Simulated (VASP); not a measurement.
Method: LDA (Ceperley-Alder, Perdew-Zunger), VASP's LDA PAW potentials (set 64) (plane waves; VASP).

A VASP calculation is set up with these files.

POSCAR:
```
Ge
1
    0.0000000000     2.8441811272     2.8441811272
    2.8441811272    -0.0000000000     2.8441811272
    2.8441811272     2.8441811272     0.0000000000
Ge
2
Direct
  0.0000000000   0.0000000000   0.0000000000
  0.2500000000   0.2500000000   0.2500000000
```

**KPOINTS**
```
Automatic
0
gamma
 7 7 7
0 0 0
```

### INCAR
```
SYSTEM = Ge
PREC = Accurate
ENCUT = 400
EDIFF = 1E-8
NELM = 100
ALGO = Normal
LREAL = .FALSE.
LASPH = .TRUE.
ISMEAR = 0
SIGMA = 0.05
LMAXMIX = 4
LWAVE = .FALSE.
LCHARG = .FALSE.
IBRION = 1
ISIF = 2
NSW = 30
EDIFFG = -0.001
```

POTCAR, in this order: Ge_d (LDA.64 set). Program: vasp_std.

Output of the run:

**OUTCAR**
```
 ion  position               nearest neighbor table
   1  0.000  0.000  0.000-   2 2.46   2 2.46   2 2.46   2 2.46
   2  0.250  0.250  0.250-   1 2.46   1 2.46   1 2.46   1 2.46
  LATTYP: Found a face centered cubic cell.
 ALAT       =     5.6883622544
 Subroutine PRICEL returns:
 Original cell was already a primitive cell.
 Subroutine GETGRP returns: Found 48 space group operations
The static configuration has the point symmetry T_d .
 The point group associated with its full space group is O_h .
The dynamic configuration has the point symmetry T_d .
 Subroutine INISYM returns: Found 48 space group operations
 Subroutine IBZKPT returns following result:
 Found     20 irreducible k-points:

 Following reciprocal coordinates:
            Coordinates               Weight
  0.000000  0.000000  0.000000      1.000000
  0.142857  0.000000  0.000000      8.000000
  0.285714  0.000000  0.000000      8.000000
  0.428571  0.000000  0.000000      8.000000
  0.142857  0.142857  0.000000      6.000000
  0.285714  0.142857  0.000000     24.000000
  0.428571  0.142857  0.000000     24.000000
 -0.428571  0.142857  0.000000     24.000000
 -0.285714  0.142857  0.000000     24.000000
 -0.142857  0.142857  0.000000     12.000000
  0.285714  0.285714  0.000000      6.000000
  0.428571  0.285714  0.000000     24.000000
 -0.428571  0.285714  0.000000     24.000000
 -0.285714  0.285714  0.000000     12.000000
  0.428571  0.428571  0.000000      6.000000
 -0.428571  0.428571  0.000000     12.000000
  0.428571  0.285714  0.142857     24.000000
 -0.428571  0.285714  0.142857     48.000000
 -0.428571  0.428571  0.142857     24.000000
 -0.285714  0.428571  0.142857     24.000000
   k-points           NKPTS =     20   k-points in BZ     NKDIM =     20   number of bands    NBANDS=     18
   number of dos      NEDOS =    301   number of ions     NIONS =      2
   total plane-waves  NPLWV =  21952
   dimension x,y,z NGX =    28 NGY =   28 NGZ =   28
   dimension x,y,z NGXF=    56 NGYF=   56 NGZF=   56
   ions per type =               2
   PREC   = accura    normal or accurate (medium, high low for compatibility)
   ISTART =      0    job   : 0-new  1-cont  2-samecut
   ICHARG =      2    charge: 1-file 2-atom 10-const
   ISPIN  =      1    spin polarized calculation?
   LNONCOLLINEAR =      F non collinear calculations
   LSORBIT =      F    spin-orbit coupling
   INIWAV =      1    electr: 0-lowe 1-rand  2-diag
   ENCUT  =  400.0 eV  29.40 Ry    5.42 a.u.   6.56  6.56  6.56*2*pi/ulx,y,z
   NELM   =    100;   NELMIN=  2; NELMDL= -5     # of ELM steps
   EDIFF  = 0.1E-07   stopping-criterion for ELM
   LREAL  =      F    real-space projection
   NLSPLINE    = F    spline interpolate recip. space projectors
   LMAXMIX     =    4 max onsite mixed and CHGCAR
   VOSKOWN=      0    Vosko Wilk Nusair interpolation
   EDIFFG = -.1E-02   stopping-criterion for IOM
   NSW    =     30    number of steps for IOM
   NBLOCK =      1;   KBLOCK =     30    inner block; outer block
   IBRION =      1    ionic relax: 0-MD 1-quasi-New 2-CG
   NFREE  =      0    steps in history (QN), initial steepest desc. (CG)
   ISIF   =      2    stress and relaxation
   ISYM   =      2    0-nonsym 1-usesym 2-fastsym
   TEIN   =    0.0    initial temperature
   TEBEG  =    0.0;   TEEND  =   0.0 temperature during run
   SMASS  =  -3.00    Nose mass-parameter (am)
   PSTRESS=    0.0 pullay stress
   NELECT =      28.0000    total number of electrons
   EFERMI =   0.00;   METHOD = LEGACY
   ISMEAR =     0;   SIGMA  =   0.05  broadening in eV -4-tet -1-fermi 0-gaus
   IALGO  =     38    algorithm
   LDIAG  =      T    sub-space diagonalisation (order eigenvalues)
   IMIX   =      4    mixing-type and parameters
     AMIX     =   0.40;   BMIX     =  1.00
...
```

File OSZICAR:
```
       N       E                     dE             d eps       ncg     rms          rms(c)
DAV:   1     0.146269526291E+03    0.14627E+03   -0.13602E+04   720   0.365E+03
DAV:   2     0.761086350783E+01   -0.13866E+03   -0.13703E+03   720   0.469E+02
DAV:   3    -0.100026661662E+02   -0.17614E+02   -0.17504E+02   812   0.136E+02
DAV:   4    -0.105176079838E+02   -0.51494E+00   -0.48919E+00   830   0.266E+01
DAV:   5    -0.105277498302E+02   -0.10142E-01   -0.10141E-01   812   0.344E+00    0.322E+00
DAV:   6    -0.104158676359E+02    0.11188E+00   -0.41319E-02   762   0.188E+00    0.186E+00
DAV:   7    -0.103581462633E+02    0.57721E-01   -0.92233E-02   758   0.230E+00    0.140E-01
DAV:   8    -0.103587529347E+02   -0.60667E-03   -0.49786E-03   796   0.921E-01    0.511E-02
DAV:   9    -0.103587860044E+02   -0.33070E-04   -0.11972E-04   850   0.130E-01    0.171E-02
DAV:  10    -0.103587820092E+02    0.39952E-05   -0.13751E-05   940   0.530E-02    0.494E-03
DAV:  11    -0.103587818340E+02    0.17521E-06   -0.12203E-06   756   0.919E-03    0.193E-03
DAV:  12    -0.103587818281E+02    0.58999E-08   -0.11869E-07   816   0.280E-03    0.370E-04
DAV:  13    -0.103587818273E+02    0.82036E-09   -0.69772E-09   420   0.813E-04
   1 F= -.10358782E+02 E0= -.10358566E+02  d E =-.103588E+02
```

File OUTCAR:
```
------------------------ aborting loop because EDIFF is reached ----------------------------------------
  FORCE on cell =-STRESS in cart. coord.  units (eV):
  Direction    XX          YY          ZZ          XY          YZ          ZX
  --------------------------------------------------------------------------------------
  Total       -0.7259561     -0.7259561     -0.7259561      0.0000000     -0.0000000      0.0000000
  in kB      -25.2766308    -25.2766308    -25.2766308      0.0000000     -0.0000000      0.0000000
  external PRESSURE =     -25.2766308 kB  Pullay stress =       0.0000000 kB
  volume of cell :       46.02
      direct lattice vectors                 reciprocal lattice vectors
     0.000000000  2.844181127  2.844181127    -0.175797524  0.175797524  0.175797524
     2.844181127  0.000000000  2.844181127     0.175797524 -0.175797524  0.175797524
     2.844181127  2.844181127  0.000000000     0.175797524  0.175797524 -0.175797524
 POSITION                                       TOTAL-FORCE (eV/Angst)
 -----------------------------------------------------------------------------------
      0.00000      0.00000      0.00000         0.000000     -0.000000      0.000000
      1.42209      1.42209      1.42209        -0.000000      0.000000     -0.000000
 -----------------------------------------------------------------------------------
    total drift:                                0.000000      0.000000      0.000000
  FREE ENERGIE OF THE ION-ELECTRON SYSTEM (eV)
  ---------------------------------------------------
  free  energy   TOTEN  =       -10.3587818273 eV

  energy  without entropy=      -10.3583499575  energy(sigma->0) =      -10.35856589

 reached required accuracy - stopping structural energy minimisation
```
(Selected blocks of OUTCAR.)

The compound is Ge in the diamond structure. This cell is one point of a volume scan, at 1.04 of the reference volume.
